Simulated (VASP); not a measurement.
Computed with LDA (Ceperley-Alder, Perdew-Zunger), VASP's LDA PAW potentials (set 64) (plane waves; VASP).

Input for VASP

**POSCAR**
```
La2Ni2I
4.0397760
  1.0000000000   0.0000000000   0.0000000000
 -0.5000000000   0.8660252450   0.0000000000
  0.0000000000   0.0000000000   2.1490651957
La Ni I
2 2 1
Cart
 -0.0045155000   0.0092205708   0.4423034061
 -0.0247300000  -0.0033220728   1.7005015627
  0.0060030000   0.5658886079  -0.0048504401
  0.5126710000   0.2938354374   0.0046613224
  0.5105715000   0.2890766287   1.0809797934
```

File KPOINTS:
```
Regular mesh
0
G
5 5 2
```

### INCAR
```
SYSTEM  =  La2Ni2I
PREC  =  Accurate; ENCUT  =  300; LREAL  =  .FALSE.
LASPH  =  .TRUE.
EDIFF  =  1E-6; NELM  =  100; ALGO  =  Normal
LMAXMIX  =  6
ISMEAR  =  0; SIGMA  =  0.1
ISIF  =  2
LWAVE  =  .FALSE.; LCHARG  =  .FALSE.
```

POTCAR, in this order: La Ni I (LDA.64 set). Program: vasp_std.

Unless said otherwise, spin-orbit coupling is left out, though it shifts the bands of the heavy elements here.

**Question.** Estimate the energy per atom (σ→0), largest force, band gap (on the k-mesh).

**Answer.** 
- energy per atom (σ→0) = -577.7 kJ/mol of atoms
- band gap (on the k-mesh) = none (metal, semimetal or under 0.01 eV)
- largest force = 0.507 eV/Å

OSZICAR:
```
...
DAV:  14    -0.299602469759E+02   -0.43053E-02   -0.45226E-02  2856   0.148E+00    0.933E-01
DAV:  15    -0.299545976626E+02    0.56493E-02   -0.70262E-03  2656   0.754E-01    0.482E-01
DAV:  16    -0.299531703775E+02    0.14273E-02   -0.34642E-03  2824   0.478E-01    0.209E-01
DAV:  17    -0.299528664493E+02    0.30393E-03   -0.96018E-04  2968   0.291E-01    0.691E-02
DAV:  18    -0.299528508372E+02    0.15612E-04   -0.16039E-04  2808   0.109E-01    0.236E-02
DAV:  19    -0.299528520076E+02   -0.11704E-05   -0.18066E-05  2320   0.377E-02    0.183E-02
DAV:  20    -0.299528511697E+02    0.83788E-06   -0.40451E-06  1592   0.289E-02
   1 F= -.29952851E+02 E0= -.29938323E+02  d E =-.290565E-01
```

The structure comes from a computed database's La2Ni2I entry, with the atoms displaced off their sites on purpose, so the forces aren't those of the database's structure; how it stands against other phases isn't given here. The cell was not relaxed at this level, and its lattice lengths are the database entry's scaled by 0.98 (volume -5.9 %). The k-mesh is coarse (spacing up to 0.36 per Å, 2π included), so the numbers may not be converged in it. The run is not spin-polarised, so no magnetic state was tried. The electron count is odd and the run is not spin-polarised, which forces a metal.
